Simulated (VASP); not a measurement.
A convergence study with VASP on CsI (CsCl type): one setting is varied, all else stays as given below, so the limit is that of these other settings. The cell's lengths are 1 % over those of the tabulated start and one atom is moved, so it is off equilibrium.

```yaml
crystal:
  lattice:
    - [4.61570, 0.00000, 0.00000]
    - [0.00000, 4.61570, 0.00000]
    - [0.00000, 0.00000, 4.61570]
  atoms:
    - { symbol: Cs, position: [0.00000, 0.00000, 0.00000] }
    - { symbol: I, position: [0.51313, 0.50000, 0.50000] }
```

These are PBE GGA, VASP's PBE PAW potentials (set 64) (plane waves; VASP) values and carry that method's errors. The tightest run used: 1000 eV cut-off, 7×7×7 Γ-centred mesh, Gaussian smearing of 0.050 eV, potentials Cs_sv I.

The reference is ENCUT = 1000, which took about 2 core-minutes. Costs are core time on shared hosts, one run each; read them as rough ratios.

Task: Of the settings ENCUT = 150; ENCUT = 200; ENCUT = 250; ENCUT = 300; ENCUT = 350; ENCUT = 400; ENCUT = 450; ENCUT = 500; ENCUT = 550; ENCUT = 600; ENCUT = 650; ENCUT = 700; ENCUT = 750; ENCUT = 800; ENCUT = 850; ENCUT = 1000, which is the lowest that keeps the difference from the reference in the stress, largest component (GPa) within 0.2 from there on, and what does it cost?

Result: ENCUT = 250; its cost over the reference is about 1/6.
```json
[
 {"setting": "ENCUT = 150", "difference in the stress, largest component (GPa)": "2.42", "cost over the reference": "about 1/6"},
 {"setting": "ENCUT = 200", "difference in the stress, largest component (GPa)": "0.29", "cost over the reference": "about 1/5"},
 {"setting": "ENCUT = 250", "difference in the stress, largest component (GPa)": "0.03", "cost over the reference": "about 1/6"},
 {"setting": "ENCUT = 300", "difference in the stress, largest component (GPa)": "0.03", "cost over the reference": "about 1/3"},
 {"setting": "ENCUT = 350", "difference in the stress, largest component (GPa)": "0.03", "cost over the reference": "about 1/3"},
 {"setting": "ENCUT = 400", "difference in the stress, largest component (GPa)": "0.01", "cost over the reference": "about 1/4"},
 {"setting": "ENCUT = 450", "difference in the stress, largest component (GPa)": "0.01", "cost over the reference": "about 1/3"},
 {"setting": "ENCUT = 500", "difference in the stress, largest component (GPa)": "0.01", "cost over the reference": "about 1/3"},
 {"setting": "ENCUT = 550", "difference in the stress, largest component (GPa)": "0.01", "cost over the reference": "about 1/2"},
 {"setting": "ENCUT = 600", "difference in the stress, largest component (GPa)": "0.00", "cost over the reference": "within a factor of 2"},
 {"setting": "ENCUT = 650", "difference in the stress, largest component (GPa)": "0.00", "cost over the reference": "within a factor of 2"},
 {"setting": "ENCUT = 700", "difference in the stress, largest component (GPa)": "0.00", "cost over the reference": "within a factor of 2"},
 {"setting": "ENCUT = 750", "difference in the stress, largest component (GPa)": "0.00", "cost over the reference": "within a factor of 2"},
 {"setting": "ENCUT = 800", "difference in the stress, largest component (GPa)": "0.00", "cost over the reference": "within a factor of 2"},
 {"setting": "ENCUT = 850", "difference in the stress, largest component (GPa)": "0.00", "cost over the reference": "within a factor of 2"},
 {"setting": "ENCUT = 1000", "difference in the stress, largest component (GPa)": "0.00", "cost over the reference": "reference"}
]
```

Left out are rungs that failed or repeat a setting and relaxations that didn't move; long series are thinned to 24 rows.

The compound is CsI in the CsCl type structure. The cell was not relaxed at this level, it is distorted from the ideal structure.
